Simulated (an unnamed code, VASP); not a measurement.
# HfS2: VASP beside the unnamed code, part 2 of 2

One calculation is typed for both programs; each brings its own data sets. How far apart do they land? The structure shown is the end of the unnamed-code relaxation below.

VASP 6.6.1 and the unnamed code.

So far: The structure; the unnamed code: relaxation, PBEsol.

## 3. VASP: single point, PBEsol

Level of this step: PBEsol; plane waves and PAW (Hf_pv, S) (VASP).

The same cell, functional, mesh and smearing now go to VASP, with its own data sets.

Lines of VASP's logs that name or quote its potential files are left out.

File INCAR:

```
SYSTEM = HfS2
PREC = Accurate
ENCUT = 500
EDIFF = 1E-06
NELM = 120
ISMEAR = -1
SIGMA = 0.02
LREAL = .FALSE.
ALGO = Normal
GGA = PS
NBANDS = 56
LASPH = .TRUE.
LORBIT = 11
LWAVE = .FALSE.
LCHARG = .FALSE.
ISIF = 2
GGA_COMPAT = .FALSE.
EFERMI = MIDGAP
KPAR = 2
```

File POSCAR:

```
HfS2
1.0
    7.1943833118      0.0000000000      0.0000000000
   -3.5971916559      6.2305187126      0.0000000000
    0.0000000000      0.0000000000     17.8984500000
Hf S
4 8
Direct
    0.0000000000      0.0000000000      0.5000000000
    0.0000000000      0.5000000000      0.5000000000
    0.5000000000      0.0000000000      0.5000000000
    0.5000000000      0.5000000000      0.5000000000
    0.3333333333      0.1666666667      0.4192367096
    0.1666666667      0.3333333333      0.5807632904
    0.3333333333      0.6666666667      0.4192367096
    0.1666666667      0.8333333333      0.5807632904
    0.8333333333      0.1666666667      0.4192367096
    0.6666666667      0.3333333333      0.5807632904
    0.8333333333      0.6666666667      0.4192367096
    0.6666666667      0.8333333333      0.5807632904
```

File KPOINTS:

```
Automatic mesh
0
Gamma
5 5 2
0 0 0
```

PAW data sets: Hf_pv and S (PBE family, release 64).

The run is started by

```console
$ mpirun -np 2 vasp_std
```

Numbers of over 12 decimals in the logs are rounded to 6 here.

The program printed:

```text
[banner, memory and clock lines left out]
running    2 mpi-ranks, on    1 nodes
 distrk:  each k-point on    1 cores,    2 groups
 distr:  one band on    1 cores,    1 groups

 POSCAR found type information on POSCAR HfS
 POSCAR found :  2 types and      12 ions
|                                                                             |
|               ----> ADVICE to this user running VASP <----                  |
|                                                                             |
|     You enforced a specific xc type in the INCAR file but a different       |
|     [... a line on the potential file left out ...]
|     I HOPE YOU KNOW WHAT YOU ARE DOING!                                     |
|                                                                             |

 LDA part: xc-table for (Slater+PW92), standard interpolation
 POSCAR, INCAR and KPOINTS ok, starting setup
 FFT: planning ... GRIDC
 FFT: planning ... GRID_SOFT
 FFT: planning ... GRID
 WAVECAR not read
 entering main loop
       N       E                     dE             d eps       ncg     rms          rms(c)
DAV:   1     0.585152693830E+03    0.58515E+03   -0.37332E+04  1400   0.118E+03
DAV:   2    -0.228626294711E+02   -0.60802E+03   -0.59503E+03  1552   0.250E+02
DAV:   3    -0.100262827009E+03   -0.77400E+02   -0.76873E+02  1304   0.820E+01
DAV:   4    -0.102756780518E+03   -0.24940E+01   -0.24834E+01  1416   0.170E+01
DAV:   5    -0.102830044126E+03   -0.73264E-01   -0.73212E-01  1464   0.284E+00    0.105E+02
DAV:   6    -0.966103018039E+02    0.62197E+01   -0.17547E+01  1280   0.121E+01    0.718E+01
DAV:   7    -0.964801321261E+02    0.13017E+00   -0.85989E+00  1312   0.100E+01    0.837E+00
DAV:   8    -0.961325909021E+02    0.34754E+00   -0.17462E+00  1272   0.476E+00    0.551E+00
DAV:   9    -0.961264329853E+02    0.61579E-02   -0.27994E-01  1424   0.170E+00    0.201E+00
DAV:  10    -0.961227662417E+02    0.36667E-02   -0.45554E-02  1280   0.642E-01    0.144E+00
DAV:  11    -0.961196383204E+02    0.31279E-02   -0.14716E-02  1304   0.366E-01    0.260E-01
DAV:  12    -0.961198577786E+02   -0.21946E-03   -0.96383E-04  1384   0.113E-01    0.359E-01
DAV:  13    -0.961202974078E+02   -0.43963E-03   -0.67134E-04  1304   0.805E-02    0.246E-01
DAV:  14    -0.961208006969E+02   -0.50329E-03   -0.99288E-04  1288   0.765E-02    0.924E-02
[...]
DAV:  18    -0.961214467018E+02   -0.21417E-03   -0.18090E-05  1144   0.110E-02    0.331E-02
DAV:  19    -0.961215237638E+02   -0.77062E-04   -0.34164E-06  1080   0.470E-03    0.205E-02
DAV:  20    -0.961216408300E+02   -0.11707E-03   -0.10937E-05  1072   0.714E-03    0.777E-03
DAV:  21    -0.961216497336E+02   -0.89036E-05   -0.42266E-07   888   0.209E-03    0.775E-03
DAV:  22    -0.961216712671E+02   -0.21534E-04   -0.14390E-06   848   0.240E-03    0.102E-03
DAV:  23    -0.961216746901E+02   -0.34230E-05   -0.20136E-07   784   0.103E-03    0.111E-03
DAV:  24    -0.961216757388E+02   -0.10486E-05   -0.78560E-08   728   0.556E-04    0.743E-04
DAV:  25    -0.961216761210E+02   -0.38224E-06   -0.35529E-08   672   0.338E-04
   1 F= -.96121676E+02 E0= -.96121676E+02  d E =-.160162E-12
```

OUTCAR, selected parts (step 3):

```text
ion  position               nearest neighbor table
   1  0.000  0.000  0.500-   5 2.53  12 2.53  11 2.53   6 2.53   8 2.53   9 2.53   3 3.60   3 3.60
                             4 3.60   2 3.60   2 3.60   4 3.60
   2  0.000  0.500  0.500-   7 2.53  10 2.53   9 2.53   8 2.53   6 2.53  11 2.53   4 3.60   4 3.60
                             1 3.60   1 3.60   3 3.60   3 3.60
   3  0.500  0.000  0.500-   8 2.53   9 2.53   7 2.53  10 2.53   5 2.53  12 2.53   1 3.60   1 3.60
                             4 3.60   4 3.60   2 3.60   2 3.60
   4  0.500  0.500  0.500-   6 2.53  11 2.53   5 2.53  12 2.53   7 2.53  10 2.53   2 3.60   2 3.60
                             3 3.60   3 3.60   1 3.60   1 3.60
   5  0.333  0.167  0.419-   1 2.53   4 2.53   3 2.53
   6  0.167  0.333  0.581-   4 2.53   1 2.53   2 2.53
   7  0.333  0.667  0.419-   2 2.53   3 2.53   4 2.53
   8  0.167  0.833  0.581-   3 2.53   2 2.53   1 2.53
   9  0.833  0.167  0.419-   3 2.53   2 2.53   1 2.53
  10  0.667  0.333  0.581-   2 2.53   3 2.53   4 2.53
  11  0.833  0.667  0.419-   4 2.53   1 2.53   2 2.53
  12  0.667  0.833  0.581-   1 2.53   4 2.53   3 2.53

  LATTYP: Found a hexagonal cell.
 ALAT       =     7.1943833118
 C/A-ratio  =     2.4878365837

 Subroutine GETGRP returns: Found 12 space group operations
 (whereof 12 operations were pure point group operations)

The static configuration has the point symmetry D_3d.

 Found     10 irreducible k-points:

   k-points           NKPTS =     10   k-points in BZ     NKDIM =     10   number of bands    NBANDS=     56

   dimension x,y,z NGX =    54 NGY =   54 NGZ =  140
   dimension x,y,z NGXF=   108 NGYF=  108 NGZF=  280

   ENCUT  =  500.0 eV  36.75 Ry    6.06 a.u.  13.12 13.12 32.63*2*pi/ulx,y,z

   NELECT =      88.0000    total number of electrons

 k-points in reciprocal lattice and weights: Automatic mesh
   0.00000000  0.00000000  0.00000000       0.020
   0.20000000  0.00000000  0.00000000       0.120
   0.40000000  0.00000000  0.00000000       0.120
   0.20000000  0.20000000  0.00000000       0.120
   0.40000000  0.20000000  0.00000000       0.120
   0.00000000  0.00000000  0.50000000       0.020
   0.20000000  0.00000000  0.50000000       0.120
   0.40000000  0.00000000  0.50000000       0.120
   0.20000000  0.20000000  0.50000000       0.120
   0.40000000  0.20000000  0.50000000       0.120

 average (electrostatic) potential at core
       1 -45.1601       2 -45.1601       3 -45.1601       4 -45.1601       5 -93.5687
       6 -93.5687       7 -93.5687       8 -93.5687       9 -93.5687      10 -93.5687
      11 -93.5687      12 -93.5687

 E-fermi :  -2.5960

 k-point     1 :       0.0000    0.0000    0.0000
  band No.  band energies     occupation
    ...
     40      -4.2287      2.00000
     41      -4.2287      2.00000
     42      -4.1390      2.00000
     43      -3.1570      2.00000
     44      -3.1570      2.00000
     45      -2.0350      0.00000
     46      -2.0350      0.00000
     47      -2.0350      0.00000
     48      -1.1659      0.00000
     49      -1.1659      0.00000
    ...

 k-point     2 :       0.2000    0.0000    0.0000
  band No.  band energies     occupation
    ...
     40      -4.4057      2.00000
     41      -4.2417      2.00000
     42      -3.9120      2.00000
     43      -3.8722      2.00000
     44      -3.4490      2.00000
     45      -1.9687      0.00000
     46      -1.5975      0.00000
     47      -1.5975      0.00000
     48      -1.1571      0.00000
     49      -0.7978      0.00000
    ...

 k-point     3 :       0.4000    0.0000    0.0000
  band No.  band energies     occupation
    ...
     40      -4.4462      2.00000
     41      -4.1939      2.00000
     42      -3.9468      2.00000
     43      -3.9171      2.00000
     44      -3.6794      2.00000
     45      -1.7657      0.00000
     46      -1.4297      0.00000
     47      -0.8284      0.00000
     48      -0.8284      0.00000
     49      -0.1343      0.00000
    ...

  Total       -0.8243515     -0.8243515     -0.6770301     -0.0000000      0.0000000      0.0000000
  in kB       -1.6462274     -1.6462274     -1.3520270     -0.0000000      0.0000000      0.0000000
  external PRESSURE =      -1.5481606 kB  Pullay stress =       0.0000000 kB

  energy-cutoff  :      500.00
  volume of cell :      802.29
      direct lattice vectors                 reciprocal lattice vectors
     7.194383312  0.000000000  0.000000000     0.138997320  0.080250140  0.000000000
    -3.597191656  6.230518713  0.000000000     0.000000000  0.160500280  0.000000000
     0.000000000  0.000000000 17.898450000     0.000000000  0.000000000  0.055870760

 POSITION                                       TOTAL-FORCE (eV/Angst)
 -----------------------------------------------------------------------------------
      0.00000      0.00000      8.94923         0.000000     -0.000000      0.000000
     -1.79860      3.11526      8.94923         0.000000     -0.000000      0.000000
      3.59719      0.00000      8.94923         0.000000     -0.000000      0.000000
      1.79860      3.11526      8.94923         0.000000     -0.000000      0.000000
      1.79860      1.03842      7.50369         0.000000     -0.000000      0.050247
      0.00000      2.07684     10.39476        -0.000000      0.000000     -0.050247
     -0.00000      4.15368      7.50369        -0.000000     -0.000000      0.050247
     -1.79860      5.19210     10.39476        -0.000000     -0.000000     -0.050247
      5.39579      1.03842      7.50369         0.000000     -0.000000      0.050247
      3.59719      2.07684     10.39476        -0.000000     -0.000000     -0.050247
      3.59719      4.15368      7.50369         0.000000     -0.000000      0.050247
      1.79860      5.19210     10.39476        -0.000000      0.000000     -0.050247
 -----------------------------------------------------------------------------------
    total drift:                               -0.000000      0.000000     -0.000000

  FREE ENERGIE OF THE ION-ELECTRON SYSTEM (eV)
  ---------------------------------------------------
  free  energy   TOTEN  =       -96.1216761210 eV

  energy  without entropy=      -96.1216761210  energy(sigma->0) =      -96.12167612

 total charge
# of ion       s       p       d       tot
------------------------------------------
    1        0.316   6.551   1.475   8.343
    2        0.316   6.551   1.475   8.343
    3        0.316   6.551   1.475   8.343
    4        0.316   6.551   1.475   8.343
    5        1.336   2.414   0.000   3.750
    6        1.336   2.414   0.000   3.750
    7        1.336   2.414   0.000   3.750
    8        1.336   2.414   0.000   3.750
    9        1.336   2.414   0.000   3.750
   10        1.336   2.414   0.000   3.750
   11        1.336   2.414   0.000   3.750
   12        1.336   2.414   0.000   3.750
--------------------------------------------------
tot         11.951  45.518   5.901  63.370

[... 3 further parts left out ...]
```

The gap is read on the k-mesh alone, so it is an upper bound where the band edges lie off the mesh. Harder data sets than Hf_pv exist (the GW ones), and pressures, volumes and forces can shift noticeably with them. The PAW data sets were made with PBE, which is usual practice but a small mismatch for other functionals.

## 4. Differences

Known differences besides the potentials themselves: the data sets hold 152 valence electrons in the unnamed code (on its PAW soft_1 files) and 88 in VASP; the cutoff is 600 eV in the unnamed code and 500 eV in VASP; the unnamed code makes its cores anew for this functional, VASP keeps those of its PBE data sets; the unnamed code's pressure holds a Pulay correction, VASP's none. Total energies have different zeros and are not compared.

Both answers:

```tsv
quantity	unnamed code	VASP	difference
pressure (GPa)	0.00	-0.15	+0.16
gap on the k mesh (eV)	1.101	1.122	-0.021
```

Forces on 7 of the 12 atoms, those with the largest forces and the largest differences (eV/Å; atoms numbered as in POSCAR):

```tsv
atom	unnamed code x, y, z	VASP x, y, z
S5	0.000, 0.000, -0.001	0.000, 0.000, 0.050
S6	0.000, 0.000, 0.001	0.000, 0.000, -0.050
S7	0.000, 0.000, -0.001	0.000, 0.000, 0.050
S8	0.000, 0.000, 0.001	0.000, 0.000, -0.050
S10	0.000, 0.000, 0.001	0.000, 0.000, -0.050
S11	0.000, 0.000, -0.001	0.000, 0.000, 0.050
S12	0.000, 0.000, 0.001	0.000, 0.000, -0.050
```

The forces differ by 24 meV/Å r.m.s., where the r.m.s. force is 0.001 eV/Å in the unnamed code and 0.024 eV/Å in VASP: the atoms lie near their places of rest in the unnamed code, so a percentage would say little (all taken over all components). A gap on the mesh is an upper bound, since the band edges may lie between its points; neither run holds spin-orbit coupling, which can move the band edges of a compound of Hf. Where the cell holds vacuum, a pressure given here is an average over it and none of the material.

## 5. Further runs

Further runs change the set-up of one program: the unnamed code's method, potentials or start, or VASP's data sets, cutoff or form of LDA. The table gives the unnamed code less VASP for each quantity, since a change that brings one quantity closer may part another.

```tsv
run	r.m.s. force difference (meV/Å)	pressure (GPa)	gap on the k mesh (eV)
as above	24	0.16	-0.021
VASP with the data sets Hf_sv and S and a cutoff of 600 eV	17	0.11	-0.023
```

## 6. Results

```yaml
r_m_s_force_difference_single_point_pbesol: 24 meV/Å
```

The r.m.s. force difference is 24 meV/Å (single point, PBEsol), beyond the 12 meV/Å picked in this series as the mark of a large difference. The data sets hold unlike numbers of valence electrons (152 in the unnamed code and 88 in VASP), so part of the differences may come from the potentials. Single point, PBEsol, VASP with the data sets Hf_sv and S and a cutoff of 600 eV: r.m.s. force difference goes from 24 to 17 meV/Å; the difference in pressure goes from 0.16 to 0.11 GPa. Such differences can come from data sets, numerical settings and the points named under the comparisons, not from the functional's error against experiment.

[Lines on the potential files, build, host, timing and source positions are cut from VASP's logs without a mark.]

[Logs are printed without paths, hosts, clocks, repeated set-up lines and the standing remarks that a program may print on its own settings, such as how far it seeks lower states.]

[Hosts, paths, dates, database ids (printed as entryN), source tags and the programs' standing remarks are cut or masked in the printed files.]

[VASP runs that did not converge can be left out without a line of their own.]
